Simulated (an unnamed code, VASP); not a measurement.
# Cross-check of GaAsH2 (GaAs wire along [110], 8 atoms a period, H-terminated) between VASP and the unnamed code

One calculation is typed for both programs; each brings its own data sets. How far apart do they land? The cell is taken from a series of runs on this material, whose earlier steps may have relaxed, scaled, displaced or heated it; both programs get it as it stands.

Calculated with the unnamed code; plane waves, with VASP 6.6.1 beside it; r2SCAN.

## 1. Starting point

The cell holds 16 atoms: 8 H, 4 Ga and 4 As. Its edges and angles: a = 15.795 Å, b = 13.446 Å, c = 4.136 Å, α = 90.0°, β = 90.0°, γ = 90.0°. Vacuum lies along a and b. The structure's axis is c.

## 2. The unnamed code: single point, r2SCAN

The unnamed code runs on its PAW soft_1 files.

With cell and atoms fixed, the geometry can't cause a difference; cores, projectors, grids and the points listed under the comparison can.

Contents of input.yaml:

```yaml
crystal:
  lattice:
    - [15.795, 0.0, 0.0]
    - [0.0, 13.446, 0.0]
    - [0.0, 0.0, 4.1363140043]
  atoms:
    - { symbol: H, position: [0.404267266, 0.245363807, 0.0] }
    - { symbol: Ga, position: [0.44895446, 0.349125557, 0.0] }
    - { symbol: H, position: [0.224768378, 0.602942915, 0.5] }
    - { symbol: H, position: [0.224768378, 0.397057085, 0.5] }
    - { symbol: Ga, position: [0.271240618, 0.5, 0.5] }
    - { symbol: As, position: [0.541334916, 0.646163871, 0.5] }
    - { symbol: As, position: [0.541334916, 0.353836129, 0.5] }
    - { symbol: H, position: [0.603776573, 0.732891025, 0.5] }
    - { symbol: H, position: [0.603776573, 0.267108975, 0.5] }
    - { symbol: Ga, position: [0.63130798, 0.5, 0.5] }
    - { symbol: As, position: [0.364453903, 0.5, 0.0] }
    - { symbol: H, position: [0.404267266, 0.754636193, 0.0] }
    - { symbol: Ga, position: [0.44895446, 0.650874443, 0.0] }
    - { symbol: As, position: [0.72157375, 0.5, 0.0] }
    - { symbol: H, position: [0.784703753, 0.585269391, 0.0] }
    - { symbol: H, position: [0.784703753, 0.414730609, 0.0] }
kpoints:
  mp_grid: { grid: [1, 1, 15] }
  band_path: { path: ["Γ", Z], npoints: 90 }
scf:
  occupations: { method: fermi_dirac, width: 0.05 }
hamiltonian:
  xc: r2scan
  pseudopotentials: { kind: paw, paw: { folder: soft_1 } }
```

The run is started by

```
dft run input.yaml --threads 4 --pin off --max-ram 16384MiB --backend cpu --events-out ev --progress --plain --runs-dir out
```

Numbers of over 12 decimals in the logs are rounded to 6 here.

Log:

```text
Engine: dft, aarch64-unknown-linux-gnu
Pseudopotentials: kind: paw
Pseudopotential: H, paw, valence charge 1, recommended cutoff 500 eV (meta_gga), soft_1/H.paw
Pseudopotential: Ga, paw, valence charge 13, recommended cutoff 500 eV (meta_gga), soft_1/Ga.paw
Pseudopotential: As, paw, valence charge 15, recommended cutoff 500 eV (meta_gga), soft_1/As.paw
Functional definition: r2SCAN
  parameter k0 = 0.174
  parameter k1 = 0.065
  parameter a1 = 4.9479
  exchange = r2scan_x(k0 = k0, k1 = k1, a1 = a1)
  correlation = r2scan_c
Crystal: 16 atoms, lattice volume = 878.469 Å³
Basis set: ecut = 500 eV, 22379 PW (Γ), exchange–correlation on 480×400×128 points (64 copies of the dense FFT grid, shifted against one another)
Bands: 76, of which v1, the nominal top of the filled ones, is band 60 counted from 1 (59 counted from 0)
Symmetry: 4 space group operations
Space group: Pmm2 (ITA 25), of the structure as read, at distance tolerance 9.6e-5 Å
k-points: 8 of 15
Non-local potential: H, projectors of the file, l = 0: 2, l = 1: 1
Non-local potential: Ga, projectors of the file, l = 0: 2, l = 1: 2, l = 2: 3, l = 3: 1
Non-local potential: As, projectors of the file, l = 0: 2, l = 1: 2, l = 2: 3, l = 3: 1
PAW form: soft (Blöchl's): semilocal exchange-correlation on the pseudo side does not see the compensation charge
PAW frozen core: Ga, regenerated for the run's functional (the file was generated under x = pbe(κ = 0.804, μ = 0.219515), c = pbe(β = 0.066725))
PAW frozen core: As, regenerated for the run's functional (the file was generated under x = pbe(κ = 0.804, μ = 0.219515), c = pbe(β = 0.066725))
PAW one-centre angular grid: H, 302 points (default); XC on 160 Gauss nodes
PAW one-centre angular grid: Ga, 590 points (default); XC on 160 Gauss nodes
PAW one-centre angular grid: As, 590 points (default); XC on 160 Gauss nodes
Initial density: superposition of atomic densities (neutral atoms: chi_scale 0, normalization atom)
Initial wavefunctions: pseudopotential atomic-orbital guess
Functional: x = r2scan, c = r2scan; τ floored in thin density (d = 2e-4 eV/Å³)
SCF iter   1: F=—  HF=-34748.999330 eV  |F-HF|=—  |Δ(HF+E_count)|=         —  Δρ=3.10e-2  dr2=8.51e0  dr2_τ=6.55e-2  ethr=3.10e-3  ⟨swp⟩=7.0  Hψ=2607  notcnv=0  defer=4
preconditioner: auto → Resta (q_TF=auto, 1.958 Å⁻¹)  ε∞=1.6  [insulator: Δε(μ)=2.871 eV  Ē_g=14.647 eV  σ=0.050 eV  W_gap=1.00  n_scr=118 (ndim 8)  ℏωp=11.2 eV  f_vac=0.630  D(μ)=0.00/eV (n_scr^D=0)  ε∞_Penn≈1.6  vacuum switching on, ρ_ref=1.6e-2 e/Å³]
SCF iter   2: F=—  HF=-34747.351414 eV  |F-HF|=—  |Δ(HF+E_count)|=    1.65e0  Δρ=1.46e-2  dr2=1.64e0  dr2_τ=1.88e-2  ethr=3.10e-3  ⟨swp⟩=3.1  Hψ=938  notcnv=0  defer=80
SCF iter   3: F=—  HF=-34747.299709 eV  |F-HF|=—  |Δ(HF+E_count)|=   5.17e-2  Δρ=4.31e-3  dr2=5.07e-1  dr2_τ=2.80e-3  ethr=1.36e-3  ⟨swp⟩=3.2  Hψ=903  notcnv=0  defer=80
SCF iter   4: F=—  HF=-34747.202355 eV  |F-HF|=—  |Δ(HF+E_count)|=   9.74e-2  Δρ=1.21e-3  dr2=1.09e-2  dr2_τ=3.13e-4  ethr=4.23e-4  ⟨swp⟩=3.9  Hψ=1067  notcnv=0  defer=80
SCF iter   5: F=—  HF=-34747.208560 eV  |F-HF|=—  |Δ(HF+E_count)|=   6.21e-3  Δρ=4.45e-4  dr2=1.03e-3  dr2_τ=4.33e-5  ethr=9.10e-6  ⟨swp⟩=2.0  Hψ=1084  notcnv=0  defer=80
SCF iter   6: F=—  HF=-34747.209390 eV  |F-HF|=—  |Δ(HF+E_count)|=   8.30e-4  Δρ=1.28e-4  dr2=9.04e-5  dr2_τ=4.28e-6  ethr=8.59e-7  ⟨swp⟩=2.0  Hψ=1009  notcnv=0  defer=80
SCF iter   7: F=—  HF=-34747.209540 eV  |F-HF|=—  |Δ(HF+E_count)|=   1.49e-4  Δρ=4.37e-5  dr2=1.00e-5  dr2_τ=4.67e-7  ethr=7.53e-8  ⟨swp⟩=2.0  Hψ=918  notcnv=0  defer=80
SCF iter   8: F=—  HF=-34747.209552 eV  |F-HF|=—  |Δ(HF+E_count)|=   1.27e-5  Δρ=1.23e-5  dr2=8.80e-7  dr2_τ=3.55e-8  ethr=8.35e-9  ⟨swp⟩=2.0  Hψ=1008  notcnv=0  defer=80
SCF iter   9: F=—  HF=-34747.209555 eV  |F-HF|=—  |Δ(HF+E_count)|=   2.76e-6  Δρ=3.18e-6  dr2=1.22e-7  dr2_τ=3.17e-9  ethr=8.33e-11  ⟨swp⟩=15.2  Hψ=3360  notcnv=0
SCF iter  10: F=-34747.209555 eV  HF=-34747.209555 eV  |F-HF|=5.26e-9  |Δ(HF+E_count)|=   2.51e-7  Δρ=1.53e-6  dr2=3.49e-8  dr2_τ=3.98e-10  ethr=8.33e-11  ⟨swp⟩=5.9  Hψ=1982  notcnv=0
SCF 1 converged in 10 iterations: F = -34747.209555 eV  dr2 = 3.49e-8
  greatest PAW one-centre occupation: 0.999 electrons in one spin orbital (limit 2), on the As atom at site 13 (counted from 0), in its partial waves of l = 2
NSCF: frozen V_eff on 91 k-points
SCF converged after 10 iterations
Free energy (F): -34747.209555 eV
Harris-Foulkes:  -34747.209555 eV  (|F-HF|=5.26e-9)
Internal energy: -34747.209555 eV  (E = F + TS)
E sigma→0 (E₀):  -34747.209555 eV
Entropy (-TS):   -0.000000 eV (-0.000 meV/atom)
Fermi energy:    -1.536124 eV
--- Per-component energies (eV) ---
  E_band       = -2507.444516
  E_kinetic    = 932.687899
  E_local      = -55083.144060  (includes V_loc(G=0)·N_el)
  E_nonlocal   = -1931.460794
  E_hartree    = 28182.721647
  E_xc         = -560.132001
  E_vxc        = -637.897716  (∫ρ·V_xc dr)
  E_paw        = -16129.283009  (= ΣΔE_a)
  E_vpaw       = -2188.168882  (= ΣTr[D̂ρ^β])
  E_aug_tail   = -0.000372  (compensation charges beyond the density's cutoff)
  E_vtau       = 35.080103  (kinetic-family band-sum trace: ∫τ·v_τ [+ j·A + Jᵃ·Aᵃ] dr)
  E_ewald      = 9849.842972
  E_core_change = -8.441838  (= ΣΔE_core)
  E_smearing   = -0.000000  (= −TS)
  E_closure    = 0.000000  (closes the sum)
  Σ components = -34747.209555   (vs F -34747.209555, Δ=0.00e0)
--- Band table (eV; the first three rows and the last of 8) ---
  k-point 0: bands = [... 56 lower, -3.4914, -3.4099, -3.1723, -2.3595, -0.7176, 0.1197, 0.2507, 0.8418, ... 12 higher]
  k-point 1: bands = [... 56 lower, -3.6288, -3.4185, -3.1541, -2.5009, -0.4756, 0.3134, 0.4696, 0.9988, ... 12 higher]
  k-point 2: bands = [... 56 lower, -3.8271, -3.4468, -3.2851, -2.7282, 0.0860, 0.6289, 0.9057, 1.2535, ... 12 higher]
  k-point 7: bands = [... 56 lower, -4.0658, -3.8727, -3.8150, -3.6687, 0.4557, 0.6491, 0.7982, 1.1621, ... 12 higher]
```

It took 3.6 min on 4 threads of Arm Neoverse V1, shared host; peak memory 5.6 GiB.

## 3. VASP: single point, r2SCAN

The same cell, functional, mesh and smearing now go to VASP, with its own data sets.

Lines of VASP's logs that name or quote its potential files are left out.

Contents of INCAR:

```
SYSTEM = GaAsH2
PREC = Accurate
ENCUT = 440
EDIFF = 1E-06
NELM = 120
ISMEAR = -1
SIGMA = 0.05
LREAL = .FALSE.
ALGO = Normal
METAGGA = R2SCAN
LASPH = .TRUE.
NBANDS = 56
LORBIT = 11
LWAVE = .FALSE.
LCHARG = .FALSE.
ISIF = 2
GGA_COMPAT = .FALSE.
EFERMI = MIDGAP
LMIXTAU = .TRUE.
KPAR = 4
```

Contents of POSCAR:

```
GaAsH2
1.0
   15.7950000000      0.0000000000      0.0000000000
    0.0000000000     13.4460000000      0.0000000000
    0.0000000000      0.0000000000      4.1363140043
H Ga As
8 4 4
Direct
    0.4042672660      0.2453638070      0.0000000000
    0.2247683780      0.6029429150      0.5000000000
    0.2247683780      0.3970570850      0.5000000000
    0.6037765730      0.7328910250      0.5000000000
    0.6037765730      0.2671089750      0.5000000000
    0.4042672660      0.7546361930      0.0000000000
    0.7847037530      0.5852693910      0.0000000000
    0.7847037530      0.4147306090      0.0000000000
    0.4489544600      0.3491255570      0.0000000000
    0.2712406180      0.5000000000      0.5000000000
    0.6313079800      0.5000000000      0.5000000000
    0.4489544600      0.6508744430      0.0000000000
    0.5413349160      0.6461638710      0.5000000000
    0.5413349160      0.3538361290      0.5000000000
    0.3644539030      0.5000000000      0.0000000000
    0.7215737500      0.5000000000      0.0000000000
```

Contents of KPOINTS:

```
Automatic mesh
0
Gamma
1 1 15
0 0 0
```

PAW data sets: H, Ga_d and As (PBE family, release 64).

The run is started by

```
mpirun -np 4 vasp_std
```

Log:

```text
[banner, memory and clock lines left out]
running    4 mpi-ranks, on    1 nodes
 distrk:  each k-point on    1 cores,    4 groups
 distr:  one band on    1 cores,    1 groups

 POSCAR found type information on POSCAR H GaAs
 POSCAR found :  3 types and      16 ions
|                                                                             |
|               ----> ADVICE to this user running VASP <----                  |
|                                                                             |
|     You enforced a specific xc type in the INCAR file but a different       |
|     [... a line on the potential file left out ...]
|     I HOPE YOU KNOW WHAT YOU ARE DOING!                                     |
|                                                                             |

 LDA part: xc-table for (None), standard interpolation
 POSCAR, INCAR and KPOINTS ok, starting setup
 FFT: planning ... GRIDC
 FFT: planning ... GRID_SOFT
 FFT: planning ... GRID
 WAVECAR not read
 entering main loop
       N       E                     dE             d eps       ncg     rms          rms(c)
DAV:   1     0.381496610239E+03    0.38150E+03   -0.29990E+04  1104   0.106E+03
DAV:   2    -0.855008116270E+02   -0.46700E+03   -0.44891E+03  1152   0.254E+02
DAV:   3    -0.140855563680E+03   -0.55355E+02   -0.54926E+02  1056   0.955E+01
DAV:   4    -0.143948337991E+03   -0.30928E+01   -0.30852E+01  1240   0.259E+01
DAV:   5    -0.144012402368E+03   -0.64064E-01   -0.64037E-01  1232   0.350E+00    0.100E+01
DAV:   6    -0.139713624284E+03    0.42988E+01   -0.18831E+00  1232   0.177E+01    0.575E+00
DAV:   7    -0.131581848130E+03    0.81318E+01   -0.24934E+00  1120   0.824E+00    0.114E+00
DAV:   8    -0.138062353655E+03   -0.64805E+01   -0.25595E+00  1008   0.593E+00    0.115E+00
DAV:   9    -0.135815872579E+03    0.22465E+01   -0.23890E-01  1064   0.286E+00    0.828E-01
DAV:  10    -0.134678023319E+03    0.11378E+01   -0.53846E-01  1000   0.379E+00    0.392E-01
DAV:  11    -0.132396684299E+03    0.22813E+01   -0.46298E-01   936   0.359E+00    0.291E-01
DAV:  12    -0.132446274071E+03   -0.49590E-01   -0.62301E-02  1048   0.128E+00    0.264E-01
DAV:  13    -0.132336972779E+03    0.10930E+00   -0.83772E-02   928   0.135E+00    0.301E-01
DAV:  14    -0.132308440649E+03    0.28532E-01   -0.86922E-02  1008   0.150E+00    0.231E-01
[...]
DAV:  30    -0.132368385025E+03   -0.20233E-04   -0.37846E-04  1000   0.934E-02    0.120E-02
DAV:  31    -0.132368378256E+03    0.67686E-05   -0.46326E-05   984   0.354E-02    0.595E-03
DAV:  32    -0.132368365370E+03    0.12887E-04   -0.10589E-04   920   0.548E-02    0.352E-03
DAV:  33    -0.132368358376E+03    0.69938E-05   -0.53966E-05   888   0.364E-02    0.539E-03
DAV:  34    -0.132368376453E+03   -0.18077E-04   -0.14560E-05   896   0.197E-02    0.375E-03
DAV:  35    -0.132368383871E+03   -0.74183E-05   -0.50476E-05   792   0.340E-02    0.232E-03
DAV:  36    -0.132368379429E+03    0.44422E-05   -0.71826E-06   880   0.137E-02    0.244E-03
DAV:  37    -0.132368379290E+03    0.13881E-06   -0.25438E-06   800   0.912E-03
   1 F= -.13236838E+03 E0= -.13236838E+03  d E =-.199440E-07
```

Parts of OUTCAR (step 3):

```text
ion  position               nearest neighbor table
   1  0.404  0.245  0.000-   9 1.56
   2  0.225  0.603  0.500-  10 1.57
   3  0.225  0.397  0.500-  10 1.57
   4  0.604  0.733  0.500-  13 1.53
   5  0.604  0.267  0.500-  14 1.53
   6  0.404  0.755  0.000-  12 1.56
   7  0.785  0.585  0.000-  16 1.52
   8  0.785  0.415  0.000-  16 1.52
   9  0.449  0.349  0.000-   1 1.56  15 2.43  14 2.53  14 2.53
  10  0.271  0.500  0.500-   2 1.57   3 1.57  15 2.54  15 2.54
  11  0.631  0.500  0.500-  13 2.43  14 2.43  16 2.51  16 2.51
  12  0.449  0.651  0.000-   6 1.56  15 2.43  13 2.53  13 2.53
  13  0.541  0.646  0.500-   4 1.53  11 2.43  12 2.53  12 2.53
  14  0.541  0.354  0.500-   5 1.53  11 2.43   9 2.53   9 2.53
  15  0.364  0.500  0.000-   9 2.43  12 2.43  10 2.54  10 2.54
  16  0.722  0.500  0.000-   7 1.52   8 1.52  11 2.51  11 2.51

  LATTYP: Found a simple orthorhombic cell.
 ALAT       =     4.1363140043
 B/A-ratio  =     3.2507203239
 C/A-ratio  =     3.8186172480

 Subroutine GETGRP returns: Found  4 space group operations
 (whereof  4 operations were pure point group operations)

The static configuration has the point symmetry C_2v.

 Found      8 irreducible k-points:

   k-points           NKPTS =      8   k-points in BZ     NKDIM =      8   number of bands    NBANDS=     56

   dimension x,y,z NGX =   108 NGY =   96 NGZ =   28
   dimension x,y,z NGXF=   216 NGYF=  192 NGZF=   56

   ENCUT  =  440.0 eV  32.34 Ry    5.69 a.u.  27.01 23.00  7.07*2*pi/ulx,y,z

   NELECT =      80.0000    total number of electrons

 k-points in reciprocal lattice and weights: Automatic mesh
   0.00000000  0.00000000  0.00000000       0.067
   0.00000000  0.00000000  0.06666667       0.133
   0.00000000  0.00000000  0.13333333       0.133
   0.00000000  0.00000000  0.20000000       0.133
   0.00000000  0.00000000  0.26666667       0.133
   0.00000000  0.00000000  0.33333333       0.133
   0.00000000  0.00000000  0.40000000       0.133
   0.00000000  0.00000000  0.46666667       0.133

 average (electrostatic) potential at core
       1 -40.3430       2 -39.5394       3 -39.5394       4 -42.5956       5 -42.5956
       6 -40.3430       7 -43.4959       8 -43.4959       9 -77.4505      10 -76.4689
      11 -78.5557      12 -77.4505      13 -61.8852      14 -61.8852      15 -60.7909
      16 -63.0231

 E-fermi :  -2.3819

 k-point     1 :       0.0000    0.0000    0.0000
  band No.  band energies     occupation
    ...
     36      -4.4633      2.00000
     37      -4.3306      2.00000
     38      -4.2498      2.00000
     39      -4.0131      2.00000
     40      -3.2013      2.00000
     41      -1.5672      0.00000
     42      -0.7333      0.00000
     43      -0.6007      0.00000
     44      -0.0106      0.00000
     45       0.3206      0.00000
    ...

 k-point     2 :       0.0000    0.0000    0.0667
  band No.  band energies     occupation
    ...
     36      -4.6535      2.00000
     37      -4.4689      2.00000
     38      -4.2577      2.00000
     39      -3.9948      2.00000
     40      -3.3429      2.00000
     41      -1.3251      0.00000
     42      -0.5388      0.00000
     43      -0.3816      0.00000
     44       0.1480      0.00000
     45       0.3574      0.00000
    ...

 k-point     3 :       0.0000    0.0000    0.1333
  band No.  band energies     occupation
    ...
     36      -4.9243      2.00000
     37      -4.6667      2.00000
     38      -4.2858      2.00000
     39      -4.1263      2.00000
     40      -3.5699      2.00000
     41      -0.7635      0.00000
     42      -0.2207      0.00000
     43       0.0567      0.00000
     44       0.4018      0.00000
     45       0.5442      0.00000
    ...

  Total       -3.5677010     -3.6772991     -2.9871232      0.0000000      0.0000000      0.0000000
  in kB       -6.5068800     -6.7067683     -5.4480047      0.0000000      0.0000000      0.0000000
  external PRESSURE =      -6.2205510 kB  Pullay stress =       0.0000000 kB

  energy-cutoff  :      440.00
  volume of cell :      878.47
      direct lattice vectors                 reciprocal lattice vectors
    15.795000000  0.000000000  0.000000000     0.063311174  0.000000000  0.000000000
     0.000000000 13.446000000  0.000000000     0.000000000  0.074371560  0.000000000
     0.000000000  0.000000000  4.136314004     0.000000000  0.000000000  0.241761143

 POSITION                                       TOTAL-FORCE (eV/Angst)
 -----------------------------------------------------------------------------------
      6.38540      3.29916      0.00000         0.089396      0.166361     -0.000000
      3.55022      8.10717      2.06816         0.087092     -0.163295     -0.000000
      3.55022      5.33883      2.06816         0.087092      0.163295     -0.000000
      9.53665      9.85445      2.06816        -0.154763     -0.182729     -0.000000
      9.53665      3.59155      2.06816        -0.154763      0.182729      0.000000
      6.38540     10.14684      0.00000         0.089396     -0.166361      0.000000
     12.39440      7.86953      0.00000        -0.162704     -0.174080     -0.000000
     12.39440      5.57647      0.00000        -0.162704      0.174080      0.000000
      7.09124      4.69434      0.00000        -0.039122      0.025703     -0.000000
      4.28425      6.72300      2.06816         0.033296     -0.000000     -0.000000
      9.97151      6.72300      2.06816        -0.069577     -0.000000     -0.000000
      7.09124      8.75166      0.00000        -0.039122     -0.025703     -0.000000
      8.55038      8.68832      2.06816         0.105924     -0.023651     -0.000000
      8.55038      4.75768      2.06816         0.105924      0.023651     -0.000000
      5.75655      6.72300      0.00000         0.078273     -0.000000     -0.000000
     11.39726      6.72300      0.00000         0.106364     -0.000000     -0.000000
 -----------------------------------------------------------------------------------
    total drift:                               -0.015000     -0.000000     -0.000003

  FREE ENERGIE OF THE ION-ELECTRON SYSTEM (eV)
  ---------------------------------------------------
  free  energy   TOTEN  =      -132.3683792903 eV

  energy  without entropy=     -132.3683792703  energy(sigma->0) =     -132.36837928

 total charge
# of ion       s       p       d       tot
------------------------------------------
    1        0.533   0.010   0.000   0.542
    2        0.538   0.010   0.000   0.547
    3        0.538   0.010   0.000   0.547
    4        0.531   0.017   0.000   0.548
    5        0.531   0.017   0.000   0.548
    6        0.533   0.010   0.000   0.542
    7        0.533   0.018   0.000   0.550
    8        0.533   0.018   0.000   0.550
    9        0.853   0.813   9.993  11.659
   10        0.850   0.868   9.994  11.712
   11        0.849   0.787   9.990  11.626
   12        0.853   0.813   9.993  11.659
   13        1.199   1.633   0.043   2.875
   14        1.199   1.633   0.043   2.875
   15        1.198   1.623   0.028   2.849
   16        1.191   1.655   0.059   2.905
--------------------------------------------------
tot         12.459   9.934  40.144  62.537

[... 3 further parts left out ...]
```

## 4. Differences

Known differences besides the potentials themselves: VASP keeps PBE cores, the unnamed code makes them for the functional; the data sets hold 120 valence electrons in the unnamed code (on its PAW soft_1 files) and 80 in VASP; the cutoff is 500 eV in the unnamed code and 440 eV in VASP. Total energies have different zeros and are not compared.

The two programs side by side:

```tsv
quantity	unnamed code	VASP	difference
gap on the k mesh (eV)	1.642	1.634	+0.008
```

A gap on the mesh is an upper bound, since the band edges may lie between its points.

## 5. Results

| Quantity | Value |
| --- | --- |
| difference in gap on the k mesh (single point, r2SCAN) | 0.0078 eV |

The difference in gap on the k mesh is 0.0078 eV (single point, r2SCAN), within the 0.08 eV picked in this series as the mark of a large difference. The data sets hold unlike numbers of valence electrons (120 in the unnamed code and 80 in VASP), so part of the differences may come from the potentials. Such differences can come from data sets, numerical settings and the points named under the comparisons, not from the functional's error against experiment.

[Lines on the potential files, build, host, timing and source positions are cut from VASP's logs without a mark.]

[Logs are printed without paths, hosts, clocks, repeated set-up lines and the standing remarks that a program may print on its own settings, such as how far it seeks lower states.]

[Hosts, paths, dates, database ids (printed as entryN), source tags and the programs' standing remarks are cut or masked in the printed files.]

[VASP runs that did not converge can be left out without a line of their own.]
